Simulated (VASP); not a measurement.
A convergence study with VASP on Ti (hcp): a few settings are varied, all else stays as given below, so the limit is that of these other settings. The cell's lengths are 1 % over those of the tabulated start and one atom is moved, so it is off equilibrium.

```xyz
2
Lattice="1.4897 -2.5803 0.0000 1.4897 2.5803 0.0000 0.0000 0.0000 4.7268" Properties=species:S:1:pos:R:3 pbc="T T T"
Ti     1.4898     0.8601     1.1817
Ti     1.5504    -0.8601     3.5451
```

Calculation: PBEsol GGA, VASP's PBE PAW potentials (set 64) (plane waves; VASP 6.6.1). The last row used: LREAL = Auto, 600 eV cut-off, 12×12×7 Γ-centred mesh, first-order Methfessel-Paxton smearing of 0.10 eV, potentials Ti_sv.

```csv
setting,E (eV/atom),pressure (GPa),largest force (eV/Å),plane waves
"ENCUT = 300, LREAL = .FALSE., PREC = Normal",-8.2814,-8.81,0.091,446
"ENCUT = 400, LREAL = .FALSE., PREC = Normal",-8.2885,-9.36,0.088,687
"ENCUT = 500, LREAL = .FALSE., PREC = Normal",-8.2952,-8.74,0.089,941
"ENCUT = 600, LREAL = .FALSE., PREC = Normal",-8.2951,-8.70,0.089,1230
"ENCUT = 500, LREAL = .FALSE., PREC = Accurate",-8.2951,-8.74,0.089,941
"ENCUT = 600, LREAL = .FALSE., PREC = Accurate",-8.2951,-8.70,0.089,1230
"ENCUT = 300, LREAL = Auto, PREC = Normal",-8.2817,-8.81,0.091,446
"ENCUT = 400, LREAL = Auto, PREC = Normal",-8.2861,-9.35,0.088,687
"ENCUT = 500, LREAL = Auto, PREC = Normal",-8.2958,-9.00,0.076,941
"ENCUT = 600, LREAL = Auto, PREC = Normal",-8.2944,-8.63,0.096,1230
"ENCUT = 300, LREAL = Auto, PREC = Accurate",-8.2807,-8.83,0.090,446
"ENCUT = 400, LREAL = Auto, PREC = Accurate",-8.2880,-9.36,0.089,687
"ENCUT = 500, LREAL = Auto, PREC = Accurate",-8.2961,-8.66,0.083,941
"ENCUT = 600, LREAL = Auto, PREC = Accurate",-8.2950,-8.71,0.089,1230
```

With LREAL = Auto the projection is done approximately in real space, and the values scatter about those with LREAL = .FALSE. instead of converging smoothly with the cut-off. For a cell this small, LREAL = .FALSE. is the better choice.

Left out are rungs that failed or repeat a setting and relaxations that didn't move; long series are thinned to 24 rows.

The compound is Ti in the hcp structure. The cell was not relaxed at this level, it is distorted from the ideal structure.
